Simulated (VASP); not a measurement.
OSZICAR of a VASP run on Cu:

### OSZICAR
```
       N       E                     dE             d eps       ncg     rms          rms(c)
DAV:   1     0.760724650506E+03    0.76072E+03   -0.33835E+04  2184   0.202E+03
DAV:   2     0.570038910881E+02   -0.70372E+03   -0.68806E+03  2184   0.433E+02
DAV:   3    -0.316445371073E+02   -0.88648E+02   -0.83290E+02  2264   0.205E+02
DAV:   4    -0.351870311111E+02   -0.35425E+01   -0.34971E+01  2356   0.546E+01
DAV:   5    -0.352838402901E+02   -0.96809E-01   -0.96646E-01  2512   0.717E+00    0.208E+01
DAV:   6    -0.314977595884E+02    0.37861E+01   -0.81359E+01  2348   0.129E+02    0.109E+01
DAV:   7    -0.286673647386E+02    0.28304E+01   -0.15088E+01  2568   0.694E+01    0.265E+00
DAV:   8    -0.287120873434E+02   -0.44723E-01   -0.28332E+00  2612   0.454E+01    0.122E+00
DAV:   9    -0.287277737241E+02   -0.15686E-01   -0.68871E-01  2664   0.114E+01    0.179E+00
DAV:  10    -0.287026900081E+02    0.25084E-01   -0.11232E-01  2324   0.100E+01    0.126E+00
DAV:  11    -0.286734550165E+02    0.29235E-01   -0.13617E-01  2892   0.883E+00    0.117E-01
DAV:  12    -0.286773463403E+02   -0.38913E-02   -0.43685E-02  2348   0.280E+00    0.250E-01
DAV:  13    -0.286766111789E+02    0.73516E-03   -0.24154E-03  2436   0.104E+00    0.186E-01
DAV:  14    -0.286759750682E+02    0.63611E-03   -0.96283E-03  2520   0.135E+00    0.132E-01
DAV:  15    -0.286755761249E+02    0.39894E-03   -0.11568E-03  2496   0.671E-01    0.471E-02
DAV:  16    -0.286755985310E+02   -0.22406E-04   -0.84876E-04  2404   0.430E-01    0.391E-02
DAV:  17    -0.286756612969E+02   -0.62766E-04   -0.20333E-04  2568   0.178E-01    0.723E-03
DAV:  18    -0.286757359511E+02   -0.74654E-04   -0.14030E-05  1436   0.664E-02    0.691E-03
DAV:  19    -0.286757818803E+02   -0.45929E-04   -0.12896E-05  1460   0.642E-02    0.540E-03
DAV:  20    -0.286758210792E+02   -0.39199E-04   -0.17311E-05  1404   0.544E-02    0.731E-03
DAV:  21    -0.286758249792E+02   -0.39000E-05   -0.40115E-06  1372   0.301E-02
   1 F= -.28675825E+02 E0= -.28676202E+02  d E =-.286758E+02
       N       E                     dE             d eps       ncg     rms          rms(c)
DAV:   1    -0.286786083653E+02   -0.27873E-02   -0.22796E+00  2256   0.701E+00    0.113E-01
DAV:   2    -0.286826085975E+02   -0.40002E-02   -0.42535E-02  3260   0.204E+00    0.124E-01
DAV:   3    -0.286825050066E+02    0.10359E-03   -0.20383E-03  2512   0.143E+00    0.822E-02
DAV:   4    -0.286824742192E+02    0.30787E-04   -0.36977E-04  3144   0.482E-01    0.696E-02
DAV:   5    -0.286824191728E+02    0.55046E-04   -0.20740E-04  3388   0.335E-01    0.393E-02
DAV:   6    -0.286823890631E+02    0.30110E-04   -0.21988E-04  3008   0.385E-01    0.109E-02
DAV:   7    -0.286823909011E+02   -0.18380E-05   -0.54144E-05  2040   0.160E-01
   2 F= -.28682391E+02 E0= -.28682757E+02  d E =-.656592E-02
       N       E                     dE             d eps       ncg     rms          rms(c)
DAV:   1    -0.286777077818E+02    0.46813E-02   -0.47902E+00  2264   0.102E+01    0.172E-01
DAV:   2    -0.286862937686E+02   -0.85860E-02   -0.92072E-02  3260   0.303E+00    0.188E-01
DAV:   3    -0.286860000702E+02    0.29370E-03   -0.45312E-03  2496   0.220E+00    0.119E-01
DAV:   4    -0.286859336939E+02    0.66376E-04   -0.86332E-04  3232   0.731E-01    0.997E-02
DAV:   5    -0.286858262333E+02    0.10746E-03   -0.42537E-04  3424   0.506E-01    0.621E-02
DAV:   6    -0.286857576035E+02    0.68630E-04   -0.55310E-04  4092   0.615E-01    0.241E-02
DAV:   7    -0.286857524435E+02    0.51601E-05   -0.78821E-05  2424   0.271E-01
   3 F= -.28685752E+02 E0= -.28686122E+02  d E =-.992746E-02
       N       E                     dE             d eps       ncg     rms          rms(c)
DAV:   1    -0.286856925232E+02    0.65080E-04   -0.43810E-02  2264   0.978E-01    0.142E-02
DAV:   2    -0.286857641656E+02   -0.71642E-04   -0.75665E-04  3236   0.245E-01    0.168E-02
DAV:   3    -0.286857623392E+02    0.18265E-05   -0.13221E-05  1152   0.995E-02    0.133E-02
DAV:   4    -0.286857612100E+02    0.11292E-05   -0.39819E-06  1156   0.629E-02
   4 F= -.28685761E+02 E0= -.28686130E+02  d E =-.993623E-02
       N       E                     dE             d eps       ncg     rms          rms(c)
DAV:   1    -0.286857500430E+02    0.12296E-04   -0.85581E-03  2240   0.448E-01    0.684E-03
DAV:   2    -0.286857648651E+02   -0.14822E-04   -0.16967E-04  3216   0.141E-01    0.791E-03
DAV:   3    -0.286857647267E+02    0.13841E-06   -0.17601E-05  1156   0.117E-01    0.721E-03
DAV:   4    -0.286857644980E+02    0.22864E-06   -0.43813E-06  1108   0.616E-02
   5 F= -.28685764E+02 E0= -.28686134E+02  d E =-.993952E-02
       N       E                     dE             d eps       ncg     rms          rms(c)
DAV:   1    -0.286859373899E+02   -0.17266E-03   -0.29438E-01  2256   0.252E+00    0.342E-02
DAV:   2    -0.286864378551E+02   -0.50047E-03   -0.51635E-03  3280   0.635E-01    0.364E-02
DAV:   3    -0.286864292973E+02    0.85579E-05   -0.11824E-04  2416   0.291E-01    0.293E-02
DAV:   4    -0.286864238013E+02    0.54960E-05   -0.20974E-05  1200   0.158E-01
   6 F= -.28686424E+02 E0= -.28686774E+02  d E =-.659303E-03
       N       E                     dE             d eps       ncg     rms          rms(c)
DAV:   1    -0.286864781741E+02   -0.48877E-04   -0.11213E-01  2260   0.156E+00    0.244E-02
DAV:   2    -0.286866632612E+02   -0.18509E-03   -0.20211E-03  3476   0.570E-01    0.272E-02
DAV:   3    -0.286866630025E+02    0.25861E-06   -0.29438E-04  2576   0.508E-01    0.213E-02
DAV:   4    -0.286866625707E+02    0.43184E-06   -0.39852E-05  1764   0.129E-01
   7 F= -.28686663E+02 E0= -.28687003E+02  d E =-.898073E-03
       N       E                     dE             d eps       ncg     rms          rms(c)
DAV:   1    -0.286861028880E+02    0.56011E-03   -0.44730E-01  2256   0.312E+00    0.456E-02
DAV:   2    -0.286868584611E+02   -0.75557E-03   -0.78937E-03  3264   0.830E-01    0.521E-02
DAV:   3    -0.286868449333E+02    0.13528E-04   -0.23627E-04  2284   0.400E-01    0.383E-02
DAV:   4    -0.286868325696E+02    0.12364E-04   -0.36089E-05  1696   0.197E-01    0.327E-02
DAV:   5    -0.286868107594E+02    0.21810E-04   -0.10275E-04  3164   0.756E-02    0.108E-02
DAV:   6    -0.286868085458E+02    0.22135E-05   -0.97695E-06  1268   0.940E-02
   8 F= -.28686809E+02 E0= -.28687123E+02  d E =-.104405E-02
       N       E                     dE             d eps       ncg     rms          rms(c)
DAV:   1    -0.286867972914E+02    0.13468E-04   -0.12256E-02  2256   0.522E-01    0.786E-03
DAV:   2    -0.286868176548E+02   -0.20363E-04   -0.21831E-04  3204   0.156E-01    0.105E-02
DAV:   3    -0.286868167649E+02    0.88984E-06   -0.75605E-06  1136   0.828E-02    0.728E-03
DAV:   4    -0.286868164615E+02    0.30348E-06   -0.13707E-06  1108   0.260E-02
   9 F= -.28686816E+02 E0= -.28687136E+02  d E =-.105196E-02
       N       E                     dE             d eps       ncg     rms          rms(c)
DAV:   1    -0.286867752930E+02    0.41472E-04   -0.10404E-01  2260   0.149E+00    0.195E-02
DAV:   2    -0.286869526970E+02   -0.17740E-03   -0.18444E-03  3268   0.373E-01    0.207E-02
DAV:   3    -0.286869503875E+02    0.23095E-05   -0.47373E-05  2084   0.172E-01    0.178E-02
DAV:   4    -0.286869487422E+02    0.16453E-05   -0.17172E-05  1152   0.155E-01
  10 F= -.28686949E+02 E0= -.28687256E+02  d E =-.132281E-03
```

### Question
Which electronic solver shows in the log?

### Answer
It is blocked Davidson (ALGO = Normal, or the opening steps of other solvers). The INCAR had ALGO = Normal.

### Question
Can the final energy be trusted as converged?

### Answer
Self-consistency was reached. It stopped with EDIFF = 1E-5, NELM = 100, NSW = 50 and EDIFFG = -0.03 after 10 ionic steps (PBE GGA, plane waves, VASP's PBE PAW potentials (set 64)).

The cell is a thin slab with vacuum, built from Cu (fcc): (100) face.
